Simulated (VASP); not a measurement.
# Na4SeS in VASP: a series of runs, part 2 of 2

VASP 6.6.1.

## Step 3: Single point, PBE

INCAR reads:

```
SYSTEM = Na4SeS
PREC = Accurate
ENCUT = 400
EDIFF = 1E-6
ISMEAR = -1
SIGMA = 0.1362
LREAL = .False.
LASPH = .True.
NELM = 120
ALGO = Normal
ISIF = 2
LWAVE = .False.
LCHARG = .False.
GGA = PE
NBANDS = 75
ISYM = 0
GGA_COMPAT = .False.
```

KPOINTS reads:

```
Automatic mesh
0
Gamma
  1 1 1
  0 0 0
```

POSCAR reads:

```
Na4SeS
1.0
    7.9503290000     -0.0870890000      0.2267700000
   -0.0870890000      8.3362060000     -0.1542360000
    0.2267700000     -0.1542360000      7.6656790000
Na Se S
12 3 3
Direct
    0.5108473388      0.3885841393      1.0955240641
    0.6750471187      0.9430531427      0.1831938579
    0.2796454925      0.4271952153      0.4667475214
    0.8867967688      0.6653105397      0.8579933928
    1.2110405863     -0.3956890458      0.0772665840
    0.9294864564      0.3564350557      0.2636479395
    0.5958526261      0.5683080761      0.5483219509
    0.3033922797      0.0895158830      0.1874251850
    0.8256879416      1.0285264525      0.4898600048
    0.4453722503      0.1265073009      0.7411362927
    0.2049439456      0.7996763472      0.6386083663
   -0.1570127093      0.3001842009      0.6653985880
    0.4095919336      0.8435284009      0.8778207754
   -0.1452150737      0.0468378122      0.8762564280
    0.1889206269      0.3420509593      0.9879558016
    0.4605037811      0.7484499262      0.3229139233
    0.5780220625      0.2373785509      0.4074414354
   -0.0192153964      0.6444772232      0.5017268613
```

Potentials or basis: VASP PAW PBE potentials, release 64 (Na_pv, Se, S).

On the command line:

```console
$ cat potpaw_PBE.64/Na_pv/POTCAR potpaw_PBE.64/Se/POTCAR potpaw_PBE.64/S/POTCAR > POTCAR
$ mpirun -np 1 vasp_gam > vasp.out
```

OUTCAR:

```text
SYSTEM = Na4SeS
   PREC = Accurate
   ENCUT = 400
   EDIFF = 1E-6
   ISMEAR = -1
   LREAL = .False.
   LASPH = .True.
   NELM = 120
   ISIF = 2
   GGA = PE
   ISYM = 0

 ion  position               nearest neighbor table
   1  0.511  0.389  0.096-  15 2.75
   2  0.675  0.943  0.183-  16 2.55   9 2.76
   3  0.280  0.427  0.467-
   4  0.887  0.665  0.858-  18 2.79
   5  0.211  0.604  0.077-  15 2.27
   6  0.929  0.356  0.264-
   7  0.596  0.568  0.548-  16 2.63
   8  0.303  0.090  0.187-
   9  0.826  0.029  0.490-  12 2.59   2 2.76  17 2.77
  10  0.445  0.127  0.741-  13 2.62
  11  0.205  0.800  0.639-  18 2.44  13 2.53
  12  0.843  0.300  0.665-   9 2.59  14 2.72
  13  0.410  0.844  0.878-  11 2.53  10 2.62
  14  0.855  0.047  0.876-  12 2.72
  15  0.189  0.342  0.988-   5 2.27   1 2.75
  16  0.461  0.748  0.323-   2 2.55   7 2.63
  17  0.578  0.237  0.407-   9 2.77
  18  0.981  0.644  0.502-  11 2.44   4 2.79

IMPORTANT INFORMATION: All symmetrisations will be switched off!
NOSYMM: (Re-)initialisation of all symmetry stuff for point group C_1.

----------------------------------------------------------------------------------------

                                     Primitive cell

  volume of cell :     507.3775

  direct lattice vectors                    reciprocal lattice vectors
     7.950329000 -0.087089000  0.226770000     0.125900134  0.001246843 -0.003699355
    -0.087089000  8.336206000 -0.154236000     0.001246843  0.120015669  0.002377870
     0.226770000 -0.154236000  7.665679000    -0.003699355  0.002377870  0.130608868

  length of vectors
     7.954039247  8.338087533  7.670583283     0.125960643  0.120045698  0.130682883

[... 107 lines left out ...]
     AMIX     =   0.40;   BMIX     =  1.00
     AMIX_MAG =   1.60;   BMIX_MAG =  1.00
  volume/ion in A,a.u.               =      28.19       190.22
  Fermi-wavevector in a.u.,A,eV,Ry     =   1.012414  1.913185 13.945731  1.024982
  Thomas-Fermi vector in A             =   2.145522
   LORBIT       =      0    0 simple, 1 ext, 2 COOP (PROOUT), +10 PAW based schemes
   GGA     = PE    functional components
   LHFCALC =     F    Hartree Fock is set to
   AEXX    =    0.0000 exact exchange contribution
   IVDW    =     0    specifies the selected vdW correction
   LEPSILON=     F    determine dielectric tensor
   LRPA    =     F    only Hartree local field effects (RPA)
 non-spin polarized calculation
  energy-cutoff  :      400.00
  volume of cell :      507.38
 maximum number of plane-waves:      4609
 NGX is ok and might be reduce to    50
   NGX = 25   NGY = 27   NGZ = 25

 number of electron     119.9999998 magnetization

 Free energy of the ion-electron system (eV)
  ---------------------------------------------------
  ext. energy  EPLUGINS =         0.00000000
  ---------------------------------------------------
  free energy    TOTEN  =       -49.31612155 eV

  energy without entropy =      -48.77772072  energy(sigma->0) =      -49.04692113

 E-fermi :   0.6326     XC(G=0):  -7.3524

 val. band max:        0.5655640434   @ k =   0.0000   0.0000   0.0000
 cond. band min:       1.7045672794   @ k =   0.0000   0.0000   0.0000
 fundamental gap:      1.1390032360
 Fermi energy:         0.6325808185

 k-point     1 :       0.0000    0.0000    0.0000
  band No.  band energies     occupation
      1     -24.0376      2.00000
      2     -23.9254      2.00000
      3     -23.8703      2.00000
      4     -23.8312      2.00000
      5     -23.7715      2.00000
      6     -23.7481      2.00000
[... 64 lines left out ...]
     71       4.9982      0.00000
     72       5.3502      0.00000
 [bands above 72 left out]

------------------------ aborting loop because EDIFF is reached ----------------------------------------

  FORCE on cell =-STRESS in cart. coord.  units (eV):
  Direction    XX          YY          ZZ          XY          YZ          ZX
  --------------------------------------------------------------------------------------
  -------------------------------------------------------------------------------------
  Total        1.5658439      6.3253826      0.8114418      5.0120177      1.0267577      3.9302543
  in kB        4.9445626     19.9740537      2.5623400     15.8267598      3.2422565     12.4108081
  external PRESSURE =       9.1603188 kB  Pullay stress =       0.0000000 kB

 VOLUME and BASIS-vectors are now :
 -----------------------------------------------------------------------------
  energy-cutoff  :      400.00
  volume of cell :      507.38
      direct lattice vectors                 reciprocal lattice vectors
     7.950329000 -0.087089000  0.226770000     0.125900134  0.001246843 -0.003699355
    -0.087089000  8.336206000 -0.154236000     0.001246843  0.120015669  0.002377870
     0.226770000 -0.154236000  7.665679000    -0.003699355  0.002377870  0.130608868

 POSITION                                       TOTAL-FORCE (eV/Angst)
 -----------------------------------------------------------------------------------
      4.04923      3.18010      0.78817         0.585384      0.361306      0.202552
      5.32626      7.77444      1.41193        -0.153337      0.068672     -0.660775
      2.29191      3.46484      3.57546        -0.363927      0.275692     -0.004442
      7.18695      5.33660      6.67559        -0.157323      0.475323     -0.192114
      1.64274      5.00736      0.54695         0.566938      3.575644      1.208408
      7.41847      2.84970      2.17684        -0.322144      0.212522     -0.224102
[... 10 lines left out ...]
      4.66719      1.86565      3.21778         0.371859      0.260098      0.213446
      7.85521      5.20970      3.96909        -1.130378     -1.396196     -0.182088
 -----------------------------------------------------------------------------------
    total drift:                                0.000902      0.000474      0.000704

  FREE ENERGIE OF THE ION-ELECTRON SYSTEM (eV)
  ---------------------------------------------------
  free  energy   TOTEN  =       -49.3161215496 eV

  energy  without entropy=      -48.7777207172  energy(sigma->0) =      -49.04692113
```

OSZICAR:

```text
N       E                     dE             d eps       ncg     rms          rms(c)
DAV:   1     0.128983845102E+04    0.12898E+04   -0.57929E+04   158   0.147E+03
DAV:   2     0.119005800358E+03   -0.11708E+04   -0.11402E+04   158   0.432E+02
DAV:   3    -0.426567599229E+02   -0.16166E+03   -0.15774E+03   169   0.168E+02
DAV:   4    -0.563185209850E+02   -0.13662E+02   -0.13512E+02   180   0.404E+01
DAV:   5    -0.566864368247E+02   -0.36792E+00   -0.36677E+00   172   0.712E+00    0.920E+00
DAV:   6    -0.498514404764E+02    0.68350E+01   -0.10587E+01   164   0.118E+01    0.668E+00
DAV:   7    -0.494999674365E+02    0.35147E+00   -0.29737E+00   180   0.424E+00    0.470E+00
DAV:   8    -0.494719069405E+02    0.28060E-01   -0.26757E+00   172   0.208E+00    0.316E+00
DAV:   9    -0.493461243548E+02    0.12578E+00   -0.29082E-01   164   0.171E+00    0.118E+00
DAV:  10    -0.493122085131E+02    0.33916E-01   -0.15449E-01   172   0.896E-01    0.642E-01
DAV:  11    -0.493167162181E+02   -0.45077E-02   -0.28639E-02   164   0.467E-01    0.486E-01
DAV:  12    -0.493159516129E+02    0.76461E-03   -0.13754E-02   172   0.304E-01    0.265E-01
DAV:  13    -0.493158051856E+02    0.14643E-03   -0.28213E-03   172   0.182E-01    0.134E-01
DAV:  14    -0.493160814267E+02   -0.27624E-03   -0.10706E-03   180   0.989E-02    0.637E-02
DAV:  15    -0.493161016374E+02   -0.20211E-04   -0.12917E-04   177   0.401E-02    0.275E-02
DAV:  16    -0.493161202975E+02   -0.18660E-04   -0.45457E-05   148   0.202E-02    0.159E-02
DAV:  17    -0.493161217615E+02   -0.14640E-05   -0.11697E-05   153   0.106E-02    0.606E-03
DAV:  18    -0.493161215496E+02    0.21187E-06   -0.15643E-06   116   0.437E-03
   1 F= -.49316122E+02 E0= -.49046921E+02  d E =-.538401E+00
```

stdout:

```text
POSCAR found type information on POSCAR NaSeS
 POSCAR found :  3 types and      18 ions
 scaLAPACK will be used
 -----------------------------------------------------------------------------
|                                                                             |
|                                                                             |
|     You have a (more or less) 'large supercell' and for larger cells it     |
|     might be more efficient to use real-space projection operators.         |
|     Therefore, try LREAL= Auto in the INCAR file.                           |
|     Mind: For very accurate calculation, you might also keep the            |
|     reciprocal projection scheme (i.e. LREAL=.FALSE.).                      |
|                                                                             |
 -----------------------------------------------------------------------------

 LDA part: xc-table for (Slater+PW92), standard interpolation
 POSCAR, INCAR and KPOINTS ok, starting setup
 FFT: planning ... GRIDC
 FFT: planning ... GRID_SOFT
 FFT: planning ... GRID
 WAVECAR not read
 entering main loop
```

Wall time 47 s (1 thread of Intel Xeon 8481C, shared host); peak memory 0.35 GiB.

What came out:

```yaml
Free_energy: -49.3161 eV
Pressure: 0.9 GPa
Largest_force: 3.817 eV/Å
```

Forces on the atoms (eV/Å):
```
Na   0.585  0.361  0.203
Na  -0.153  0.069 -0.661
Na  -0.364  0.276 -0.004
Na  -0.157  0.475 -0.192
Na   0.567  3.576  1.208
Na  -0.322  0.213 -0.224
Na   0.625  0.423 -0.038
Na  -0.072 -0.733  0.023
Na   0.068 -1.169  0.385
Na   0.031  0.440 -0.254
Na   0.174  0.509 -0.666
Na   0.302  0.828  0.358
Se   0.719 -0.532  0.863
Se  -0.124 -0.042 -0.001
Se  -0.501 -2.848 -0.980
S   -0.618 -0.709 -0.049
S    0.372  0.260  0.213
S   -1.130 -1.396 -0.182
```

Stress tensor (GPa, compression positive):
```
0.49 1.58 1.24
1.58 2.00 0.32
1.24 0.32 0.26
```

Caveat: the k points lie up to 0.82 Å⁻¹ apart, too coarse for converged energies, forces and pressures; the atoms stand as in a frame of molecular dynamics.

## Step 4: Single point, PBE

INCAR reads:

```
SYSTEM = Na4SeS
PREC = Accurate
ENCUT = 400
EDIFF = 1E-6
ISMEAR = -1
SIGMA = 0.05
LREAL = .FALSE.
LASPH = .TRUE.
NELM = 120
ALGO = Normal
ISIF = 2
LWAVE = .FALSE.
LCHARG = .TRUE.
GGA = PE
LELF = .TRUE.
LVHAR = .TRUE.
ISYM = 0
NBANDS = 75
GGA_COMPAT = .FALSE.
```

KPOINTS reads:

```
regular mesh
0
G
  1 1 1
  0 0 0
```

POSCAR reads:

```
Na4SeS
1.0
    7.9503290000     -0.0870890000      0.2267700000
   -0.0870890000      8.3362060000     -0.1542360000
    0.2267700000     -0.1542360000      7.6656790000
Na Se S
12 3 3
Direct
    0.5246505382      0.3304752113      0.7462599428
    0.5785824750     -0.0098292523      0.1183002611
    0.2593394595      0.5602548716      0.5740839215
    0.9172909439      0.6379353520     -0.0014227664
    0.2912439996      0.6428391239      0.0816360212
    0.9185591142      0.2264625713      0.1213221987
    0.6826432566      0.5297805411      0.4263596506
    0.2550913532      0.2229109741      0.2793002200
    0.5887698456      0.9362764176      0.5222886572
    0.2477911905      0.9622021424      0.7446211355
    1.0052884267      0.8123287941      0.4545670497
    0.9236212455      0.2657010099      0.5912504386
    0.5268112276      0.6796027300      0.7808675819
    0.8789613021      0.9722022695      0.8113445051
    0.1970497435      0.2926994160      0.8539560314
    0.3152879479      0.8972018026      0.3408409052
    0.6254182772      0.2413258789      0.3848205796
    1.0480582721      0.5057451166      0.3139029079
```

Potentials or basis: VASP PAW PBE potentials, release 64 (Na_pv, Se, S).

On the command line:

```console
$ cat potpaw_PBE.64/Na_pv/POTCAR potpaw_PBE.64/Se/POTCAR potpaw_PBE.64/S/POTCAR > POTCAR
$ mpirun -np 1 vasp_gam > vasp.out
```

OUTCAR:

```text
SYSTEM = Na4SeS
   PREC = Accurate
   ENCUT = 400
   EDIFF = 1E-6
   ISMEAR = -1
   LREAL = .FALSE.
   LASPH = .TRUE.
   NELM = 120
   ISIF = 2
   GGA = PE
   ISYM = 0

 ion  position               nearest neighbor table
   1  0.525  0.330  0.746-  15 2.70
   2  0.579  0.990  0.118-  16 2.74
   3  0.259  0.560  0.574-  18 2.70
   4  0.917  0.638  0.999-
   5  0.291  0.643  0.082-
   6  0.919  0.226  0.121-
   7  0.683  0.530  0.426-  17 2.45
   8  0.255  0.223  0.279-
   9  0.589  0.936  0.522-  16 2.66
  10  0.248  0.962  0.745-
  11  0.005  0.812  0.455-  16 2.66  18 2.76
  12  0.924  0.266  0.591-
  13  0.527  0.680  0.781-
  14  0.879  0.972  0.811-
  15  0.197  0.293  0.854-   1 2.70
  16  0.315  0.897  0.341-   9 2.66  11 2.66   2 2.74
  17  0.625  0.241  0.385-   7 2.45
  18  0.048  0.506  0.314-   3 2.70  11 2.76

IMPORTANT INFORMATION: All symmetrisations will be switched off!
NOSYMM: (Re-)initialisation of all symmetry stuff for point group C_1.

----------------------------------------------------------------------------------------

                                     Primitive cell

  volume of cell :     507.3775

  direct lattice vectors                    reciprocal lattice vectors
     7.950329000 -0.087089000  0.226770000     0.125900134  0.001246843 -0.003699355
    -0.087089000  8.336206000 -0.154236000     0.001246843  0.120015669  0.002377870
     0.226770000 -0.154236000  7.665679000    -0.003699355  0.002377870  0.130608868

  length of vectors
     7.954039247  8.338087533  7.670583283     0.125960643  0.120045698  0.130682883

  position of ions in fractional coordinates (direct lattice)
     0.524650538  0.330475211  0.746259943
[... 104 lines left out ...]
   IMIX   =      4    mixing-type and parameters
     AMIX     =   0.40;   BMIX     =  1.00
     AMIX_MAG =   1.60;   BMIX_MAG =  1.00
  volume/ion in A,a.u.               =      28.19       190.22
  Fermi-wavevector in a.u.,A,eV,Ry     =   1.012414  1.913185 13.945731  1.024982
  Thomas-Fermi vector in A             =   2.145522
   LORBIT       =      0    0 simple, 1 ext, 2 COOP (PROOUT), +10 PAW based schemes
   GGA     = PE    functional components
   LHFCALC =     F    Hartree Fock is set to
   AEXX    =    0.0000 exact exchange contribution
   IVDW    =     0    specifies the selected vdW correction
   LEPSILON=     F    determine dielectric tensor
   LRPA    =     F    only Hartree local field effects (RPA)
 non-spin polarized calculation
  energy-cutoff  :      400.00
  volume of cell :      507.38
 maximum number of plane-waves:      4609
 NGX is ok and might be reduce to    50
   NGX = 25   NGY = 27   NGZ = 25

 number of electron     120.0000025 magnetization

 Free energy of the ion-electron system (eV)
  ---------------------------------------------------
  ext. energy  EPLUGINS =         0.00000000
  ---------------------------------------------------
  free energy    TOTEN  =       -52.78341751 eV

  energy without entropy =      -52.64937467  energy(sigma->0) =      -52.71639609

 E-fermi :   0.8191     XC(G=0):  -7.3337

 val. band max:        0.7963556013   @ k =   0.0000   0.0000   0.0000
 cond. band min:       0.8417548708   @ k =   0.0000   0.0000   0.0000
 fundamental gap:      0.0453992695
 Fermi energy:         0.8191087376

 k-point     1 :       0.0000    0.0000    0.0000
  band No.  band energies     occupation
      1     -23.9350      2.00000
      2     -23.9126      2.00000
      3     -23.8274      2.00000
      4     -23.2578      2.00000
      5     -23.2274      2.00000
      6     -23.1805      2.00000
[... 64 lines left out ...]
     71       5.3261      0.00000
     72       5.4462      0.00000
 [bands above 72 left out]

------------------------ aborting loop because EDIFF is reached ----------------------------------------

  FORCE on cell =-STRESS in cart. coord.  units (eV):
  Direction    XX          YY          ZZ          XY          YZ          ZX
  --------------------------------------------------------------------------------------
  -------------------------------------------------------------------------------------
  Total        1.4231306     -1.7086581     -6.6110245      6.1360123     -0.0286386      0.6225373
  in kB        4.4939080     -5.3955357    -20.8760427     19.3760673     -0.0904338      1.9658247
  external PRESSURE =      -7.2592235 kB  Pullay stress =       0.0000000 kB

 VOLUME and BASIS-vectors are now :
 -----------------------------------------------------------------------------
  energy-cutoff  :      400.00
  volume of cell :      507.38
      direct lattice vectors                 reciprocal lattice vectors
     7.950329000 -0.087089000  0.226770000     0.125900134  0.001246843 -0.003699355
    -0.087089000  8.336206000 -0.154236000     0.001246843  0.120015669  0.002377870
     0.226770000 -0.154236000  7.665679000    -0.003699355  0.002377870  0.130608868

 POSITION                                       TOTAL-FORCE (eV/Angst)
 -----------------------------------------------------------------------------------
      4.31159      2.59412      5.78859         0.175738     -0.092619     -0.087565
      4.54051      8.18563      0.88534        -0.059222     -0.038625     -0.231513
      2.14323      4.55927      4.37314         0.061378     -0.004443     -0.013449
      7.46366      5.08406      7.76439        -0.262007      0.092345     -0.164482
      2.27801      5.32088      0.59269         0.237312     -0.092088      0.284702
      7.31064      1.78913      1.10339        -0.188981      0.131491     -0.100664
[... 10 lines left out ...]
      5.03853      1.89792      3.05452         0.095970     -0.833292     -0.029891
      0.40922      4.16339      2.33917        -0.598537     -0.199828     -0.027050
 -----------------------------------------------------------------------------------
    total drift:                               -0.000305      0.001110     -0.000883

  FREE ENERGIE OF THE ION-ELECTRON SYSTEM (eV)
  ---------------------------------------------------
  free  energy   TOTEN  =       -52.7834175143 eV

  energy  without entropy=      -52.6493746725  energy(sigma->0) =      -52.71639609
```

stdout:

```text
POSCAR found type information on POSCAR NaSeS
 POSCAR found :  3 types and      18 ions
 scaLAPACK will be used
 -----------------------------------------------------------------------------
|                                                                             |
|                                                                             |
|     You have a (more or less) 'large supercell' and for larger cells it     |
|     might be more efficient to use real-space projection operators.         |
|     Therefore, try LREAL= Auto in the INCAR file.                           |
|     Mind: For very accurate calculation, you might also keep the            |
|     reciprocal projection scheme (i.e. LREAL=.FALSE.).                      |
|                                                                             |
 -----------------------------------------------------------------------------

 LDA part: xc-table for (Slater+PW92), standard interpolation
 POSCAR, INCAR and KPOINTS ok, starting setup
 FFT: planning ... GRIDC
 FFT: planning ... GRID_SOFT
 FFT: planning ... GRID
 WAVECAR not read
 entering main loop
```

Wall time 54 s (1 thread of Intel Xeon 8481C, shared host); peak memory 0.35 GiB.

Results:

| Quantity | Value |
| --- | --- |
| Free energy | -52.7834 eV |
| Pressure | -0.7 GPa |
| Largest force | 0.839 eV/Å |

Forces in eV/Å, atoms in the order of the input:
```
Na   0.176 -0.093 -0.088
Na  -0.059 -0.039 -0.232
Na   0.061 -0.004 -0.013
Na  -0.262  0.092 -0.164
Na   0.237 -0.092  0.285
Na  -0.189  0.131 -0.101
Na   0.307  0.763 -0.023
Na   0.616 -0.051  0.003
Na   0.137  0.194  0.336
Na  -0.035  0.053 -0.050
Na  -0.012  0.082 -0.022
Na   0.094 -0.087 -0.050
Se   0.185  0.074  0.048
Se  -0.185 -0.121  0.100
Se  -0.331  0.246  0.094
S   -0.238 -0.115 -0.067
S    0.096 -0.833 -0.030
S   -0.599 -0.200 -0.027
```

Caveat: the k points lie up to 0.82 Å⁻¹ apart, too coarse for converged energies, forces and pressures; the atoms stand as in a frame of molecular dynamics.

## Step 5: Overview

```csv
cell,smearing,pressure (GPa),largest force (eV/Å)
"as given, atomic positions A",fermi-dirac 0.0758 eV,0.3,1.77
"as given, atomic positions B",fermi-dirac 0.1362 eV,0.9,3.82
"as given, atomic positions C",fermi-dirac 0.05 eV,-0.7,0.84
```

Alike in all rows: task single point; level PBE; potentials or basis VASP PAW PBE potentials, release 64 (Na_pv, Se, S); no spin polarisation; k mesh 1 × 1 × 1; cutoff (eV) 400.

Caveats: all runs use coarse meshes; the atoms stand as in a frame of molecular dynamics.

Absolute energies hang on the potentials; compare differences alone.
